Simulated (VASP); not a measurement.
Calculation: LDA (Ceperley-Alder, Perdew-Zunger), VASP's LDA PAW potentials (set 64) (plane waves; VASP).

The input files of a VASP run:

**INCAR**
```
SYSTEM = MoSe2
PREC = Accurate; ENCUT = 400; LREAL = .FALSE.
LASPH = .TRUE.
EDIFF = 1E-8; NELM = 100; ALGO = Normal
LMAXMIX = 4
ISMEAR = 0; SIGMA = 0.05
IBRION = 1; NSW = 30; ISIF = 2
EDIFFG = -0.001
LWAVE = .FALSE.; LCHARG = .FALSE.
```

File POSCAR:
```
MoSe2
1.0
  1.6251091624  -2.8147720434   0.0000000000
  1.6251091624   2.8147720434   0.0000000000
  0.0000000000   0.0000000000  12.7050749393
Mo Se
2 4
Cartesian
  1.6251091624   0.9382592243   3.1762687348
  1.6251091624  -0.9382592243   9.5288062045
  1.6251091624   0.9382592243  11.1891549003
  1.6251091624  -0.9382592243   4.8366174307
  1.6251091624  -0.9382592243   1.5159200390
  1.6251091624   0.9382592243   7.8684575086
```

**KPOINTS**
```
Automatic
0
G
 7 7 2
0 0 0
```

POTCAR, in this order: Mo_sv Se (LDA.64 set). Program: vasp_std.

The run wrote:

File OSZICAR:
```
       N       E                     dE             d eps       ncg     rms          rms(c)
DAV:   1     0.392828731319E+03    0.39283E+03   -0.25404E+04  1144   0.128E+03
DAV:   2    -0.223633062988E+02   -0.41519E+03   -0.40479E+03  1188   0.362E+02
DAV:   3    -0.467869727388E+02   -0.24424E+02   -0.24240E+02  1300   0.731E+01
DAV:   4    -0.472710520530E+02   -0.48408E+00   -0.48298E+00  1168   0.981E+00
DAV:   5    -0.472809648292E+02   -0.99128E-02   -0.99084E-02  1256   0.128E+00    0.276E+01
DAV:   6    -0.459381940543E+02    0.13428E+01   -0.14502E+01  1166   0.212E+01    0.759E+00
DAV:   7    -0.456043111322E+02    0.33388E+00   -0.86714E+00  1119   0.145E+01    0.724E+00
DAV:   8    -0.452690019095E+02    0.33531E+00   -0.14187E+00  1238   0.650E+00    0.173E+00
DAV:   9    -0.452710103934E+02   -0.20085E-02   -0.12252E-01  1295   0.164E+00    0.820E-01
DAV:  10    -0.452661688143E+02    0.48416E-02   -0.26739E-02  1252   0.983E-01    0.102E-01
DAV:  11    -0.452662435333E+02   -0.74719E-04   -0.91640E-04  1245   0.166E-01    0.404E-02
DAV:  12    -0.452662356033E+02    0.79300E-05   -0.56082E-05  1229   0.400E-02    0.230E-02
DAV:  13    -0.452662335600E+02    0.20434E-05   -0.43639E-05  1301   0.368E-02    0.145E-02
DAV:  14    -0.452662326780E+02    0.88196E-06   -0.61973E-06  1256   0.150E-02    0.108E-03
DAV:  15    -0.452662327054E+02   -0.27366E-07   -0.18421E-07  1071   0.197E-03    0.113E-03
DAV:  16    -0.452662326977E+02    0.76470E-08   -0.28140E-08   875   0.104E-03
   1 F= -.45266233E+02 E0= -.45266233E+02  d E =-.452662E+02
       N       E                     dE             d eps       ncg     rms          rms(c)
DAV:   1    -0.452662368930E+02   -0.41877E-05   -0.43577E-04  1041   0.795E-02    0.150E-02
DAV:   2    -0.452662384558E+02   -0.15628E-05   -0.20399E-05  1174   0.180E-02    0.938E-03
DAV:   3    -0.452662384297E+02    0.26123E-07   -0.20775E-07  1064   0.233E-03    0.503E-03
DAV:   4    -0.452662384203E+02    0.93360E-08   -0.48077E-08  1039   0.109E-03
   2 F= -.45266238E+02 E0= -.45266238E+02  d E =-.572262E-05
       N       E                     dE             d eps       ncg     rms          rms(c)
DAV:   1    -0.452662385103E+02   -0.80659E-07   -0.12311E-05  1034   0.134E-02    0.263E-03
DAV:   2    -0.452662385542E+02   -0.43867E-07   -0.57019E-07  1053   0.295E-03    0.158E-03
DAV:   3    -0.452662385539E+02    0.31105E-09   -0.57146E-09   706   0.425E-04
   3 F= -.45266239E+02 E0= -.45266239E+02  d E =-.133551E-06
```

### OUTCAR
```
------------------------ aborting loop because EDIFF is reached ----------------------------------------
  FORCE on cell =-STRESS in cart. coord.  units (eV):
  Direction    XX          YY          ZZ          XY          YZ          ZX
  --------------------------------------------------------------------------------------
  Total       -0.0369975     -0.0369975     -0.0394515      0.0000000      0.0000000      0.0000000
  in kB       -0.5099758     -0.5099760     -0.5438017      0.0000000      0.0000000      0.0000000
  external PRESSURE =      -0.5212512 kB  Pullay stress =       0.0000000 kB
  volume of cell :      116.23
      direct lattice vectors                 reciprocal lattice vectors
     1.625109162 -2.814772043  0.000000000     0.307671639 -0.177634278  0.000000000
     1.625109162  2.814772043  0.000000000     0.307671639  0.177634278  0.000000000
     0.000000000  0.000000000 12.705074939     0.000000000  0.000000000  0.078708705
  FREE ENERGIE OF THE ION-ELECTRON SYSTEM (eV)
  ---------------------------------------------------
  free  energy   TOTEN  =       -45.2662385539 eV

  energy  without entropy=      -45.2662385539  energy(sigma->0) =      -45.26623855

 reached required accuracy - stopping structural energy minimisation
```
(Selected blocks of OUTCAR.)

### CONTCAR
```
MoSe2
   1.00000000000000
     1.6251091624000000   -2.8147720434000001    0.0000000000000000
     1.6251091624000000    2.8147720434000001    0.0000000000000000
     0.0000000000000000    0.0000000000000000   12.7050749392999993
  Mo              Se
     2     4
Direct
     0.3333330000000032    0.6666669999999968    0.2500000000000000
     0.6666669999999968    0.3333330000000032    0.7500000000000000
     0.3333330000000032    0.6666669999999968    0.8807156120969815
     0.6666669999999968    0.3333330000000032    0.3807156120969816
     0.6666669999999968    0.3333330000000032    0.1192843879030184
     0.3333330000000032    0.6666669999999968    0.6192843879030185
```

OUTCAR:
```
 val. band max:        6.9494587377   @ k =   0.0000   0.0000   0.0000

 cond. band min:       7.8504837484   @ k =   0.1429   0.1429   0.0000


 Fermi energy:         7.2454100842

 k-point     1 :       0.0000    0.0000    0.0000
  band No.  band energies     occupation
      1     -53.8887      2.00000
      2     -53.8887      2.00000
      3     -28.2827      2.00000
      4     -28.2819      2.00000
      5     -28.0442      2.00000
      6     -28.0442      2.00000
      7     -28.0436      2.00000
      8     -28.0436      2.00000
      9      -8.1405      2.00000
     10      -7.7787      2.00000
     11      -7.1757      2.00000
     12      -6.6325      2.00000
     13       0.1993      2.00000
     14       1.5133      2.00000
     15       3.2863      2.00000
     16       4.3343      2.00000
     17       4.3343      2.00000
     18       4.3528      2.00000
     19       4.3529      2.00000
     20       5.3594      2.00000
     21       5.3595      2.00000
     22       5.4168      2.00000
     23       5.4169      2.00000
     24       5.6618      2.00000
     25       6.2335      2.00000
     26       6.9495      2.00000
     27       9.4801      0.00000
     28       9.4801      0.00000
     29       9.5630      0.00000
     30       9.5631      0.00000
     31       9.6565      0.00000

 k-point     2 :       0.1429   -0.0000    0.0000
  band No.  band energies     occupation
      1     -53.8831      2.00000
      2     -53.8831      2.00000
      3     -28.2700      2.00000
      4     -28.2697      2.00000
      5     -28.1037      2.00000
      6     -28.1037      2.00000
      7     -28.0578      2.00000
      8     -28.0576      2.00000
      9      -7.8432      2.00000
     10      -7.4892      2.00000
     11      -6.9969      2.00000
     12      -6.4931      2.00000
     13       0.5496      2.00000
     14       1.8506      2.00000
     15       2.9778      2.00000
     16       3.6266      2.00000
     17       3.6939      2.00000
...
```

The compound is MoSe2 in the 2H layered structure. This run relaxes the ions in a fixed cell. Symmetry was kept, so distortions that lower it aren't found. The start is the result of an earlier pass.
